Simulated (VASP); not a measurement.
Computed with PBEsol GGA, VASP's PBE PAW potentials (set 64) (plane waves; VASP).

Input for VASP

### KPOINTS
```
Automatic
0
Gamma
  9 9 5
```

### INCAR
```
# general
SYSTEM   = AlN
PREC     = Accurate
ENCUT    = 520   # plane-wave cut-off (eV)
LREAL    = .FALSE.   # projection in real space or not
LASPH    = .TRUE.   # aspherical one-centre terms

# electronic loop
EDIFF    = 1E-7
NELM     = 100   # most electronic steps
ALGO     = Normal

# smearing
ISMEAR   = 0   # Gaussian
SIGMA    = 0.01

# functional
GGA      = PS

# ions
ISIF     = 2   # forces and stress, cell fixed

# output
LWAVE    = .FALSE.
LCHARG   = .FALSE.

# other
LCALCPOL = .TRUE.
DIPOL    = 0.123 0.137 0.151
```

POSCAR:
```
AlN
1
    1.5566497979    -2.6961965337     0.0000000000
    1.5566497979     2.6961965337     0.0000000000
    0.0000000000     0.0000000000     4.9837267432
Al N
2 2
Direct
  0.6666670000   0.3333330000   0.4911705933
  0.3333330000   0.6666670000  -0.0088294067
  0.6666670000   0.3333330000   0.8908294067
  0.3333330000   0.6666670000   0.3908294067
```

POTCAR, in this order: Al N (PBE.64 set). Program: vasp_std.

The run wrote:

File OUTCAR:
```
 ion  position               nearest neighbor table
   1  0.667  0.333  0.491-   4 1.87   4 1.87   4 1.87   3 1.99   2 3.07   2 3.07   2 3.07   2 3.07
                             2 3.07   2 3.07
   2  0.333  0.667  0.991-   3 1.87   3 1.87   3 1.87   4 1.99   1 3.07   1 3.07   1 3.07   1 3.07
                             1 3.07   1 3.07
   3  0.667  0.333  0.891-   2 1.87   2 1.87   2 1.87   1 1.99
   4  0.333  0.667  0.391-   1 1.87   1 1.87   1 1.87   2 1.99
  LATTYP: Found a hexagonal cell.
 ALAT       =     3.1132995907
 C/A-ratio  =     1.6007861107
 Subroutine PRICEL returns:
 Original cell was already a primitive cell.
 Subroutine GETGRP returns: Found 12 space group operations
The static configuration has the point symmetry C_3v.
 The point group associated with its full space group is C_6v.
The dynamic configuration has the point symmetry C_3v.
 Subroutine INISYM returns: Found 12 space group operations
 Subroutine IBZKPT returns following result:
 Found     36 irreducible k-points:

 Following reciprocal coordinates:
            Coordinates               Weight
  0.000000  0.000000  0.000000      1.000000
  0.111111 -0.000000  0.000000      6.000000
  0.222222 -0.000000  0.000000      6.000000
  0.333333 -0.000000  0.000000      6.000000
  0.444444 -0.000000  0.000000      6.000000
  0.111111  0.111111  0.000000      6.000000
  0.222222  0.111111  0.000000     12.000000
  0.333333  0.111111  0.000000     12.000000
  0.444444  0.111111  0.000000      6.000000
  0.222222  0.222222  0.000000      6.000000
  0.333333  0.222222  0.000000     12.000000
  0.333333  0.333333  0.000000      2.000000
  0.000000  0.000000  0.200000      2.000000
  0.111111 -0.000000  0.200000     12.000000
  0.222222 -0.000000  0.200000     12.000000
  0.333333 -0.000000  0.200000     12.000000
  0.444444 -0.000000  0.200000     12.000000
  0.111111  0.111111  0.200000     12.000000
...
```

**OSZICAR**
```
       N       E                     dE             d eps       ncg     rms          rms(c)
DAV:   1     0.512915094896E+02    0.51292E+02   -0.76561E+03   864   0.120E+03
DAV:   2    -0.317786400749E+02   -0.83070E+02   -0.77313E+02  1292   0.223E+02
DAV:   3    -0.356721258953E+02   -0.38935E+01   -0.38776E+01  1128   0.519E+01
DAV:   4    -0.357033257799E+02   -0.31200E-01   -0.31194E-01   972   0.549E+00
DAV:   5    -0.357037744209E+02   -0.44864E-03   -0.44856E-03  1120   0.670E-01    0.117E+01
DAV:   6    -0.312912987360E+02    0.44125E+01   -0.15566E+01  1036   0.299E+01    0.429E+00
DAV:   7    -0.312653687229E+02    0.25930E-01   -0.59657E-01   948   0.602E+00    0.284E+00
DAV:   8    -0.312342795024E+02    0.31089E-01   -0.79560E-02  1008   0.289E+00    0.452E-01
DAV:   9    -0.312297425656E+02    0.45369E-02   -0.18114E-02  1072   0.998E-01    0.237E-01
DAV:  10    -0.312300338672E+02   -0.29130E-03   -0.11657E-03   992   0.271E-01    0.134E-01
DAV:  11    -0.312299803736E+02    0.53494E-04   -0.13285E-04  1044   0.966E-02    0.252E-02
DAV:  12    -0.312299806174E+02   -0.24380E-06   -0.24721E-06  1024   0.168E-02    0.712E-03
DAV:  13    -0.312299800926E+02    0.52486E-06   -0.24314E-06  1016   0.121E-02    0.130E-03
DAV:  14    -0.312299800870E+02    0.55807E-08   -0.49854E-08   544   0.237E-03
   1 F= -.31229980E+02 E0= -.31229980E+02  d E =-.102161E-13
```

File OUTCAR:
```
------------------------ aborting loop because EDIFF is reached ----------------------------------------
  FORCE on cell =-STRESS in cart. coord.  units (eV):
  Direction    XX          YY          ZZ          XY          YZ          ZX
  --------------------------------------------------------------------------------------
  Total        1.0366293      1.0366293     -1.6736667      0.0000000      0.0000000      0.0000000
  in kB       39.7015422     39.7015420    -64.0992387      0.0000000      0.0000000      0.0000000
  external PRESSURE =       5.1012818 kB  Pullay stress =       0.0000000 kB
  volume of cell :       41.83
      direct lattice vectors                 reciprocal lattice vectors
     1.556649798 -2.696196534  0.000000000     0.321202624 -0.185446422  0.000000000
     1.556649798  2.696196534  0.000000000     0.321202624  0.185446422  0.000000000
     0.000000000  0.000000000  4.983726743     0.000000000  0.000000000  0.200653056
 POSITION                                       TOTAL-FORCE (eV/Angst)
 -----------------------------------------------------------------------------------
      1.55665     -0.89873      2.44786        -0.000000     -0.000000      0.853076
      1.55665      0.89873      4.93972        -0.000000      0.000000      0.853076
      1.55665     -0.89873      4.43965         0.000000      0.000000     -0.853076
      1.55665      0.89873      1.94779         0.000000      0.000000     -0.853076
 -----------------------------------------------------------------------------------
    total drift:                                0.000000      0.000951      0.000203
  FREE ENERGIE OF THE ION-ELECTRON SYSTEM (eV)
  ---------------------------------------------------
  free  energy   TOTEN  =       -31.2299800870 eV

  energy  without entropy=      -31.2299800870  energy(sigma->0) =      -31.22998009

            Ionic dipole moment: p[ion]=(    -6.47566    -0.60395     2.18944 ) |e| Angst

 Total electronic dipole moment: p[elc]=(    -0.00000     0.00001    -1.25005 ) |e| Angst
```
(Selected blocks of OUTCAR.)

The compound is AlN in the wurtzite structure. It was relaxed first.
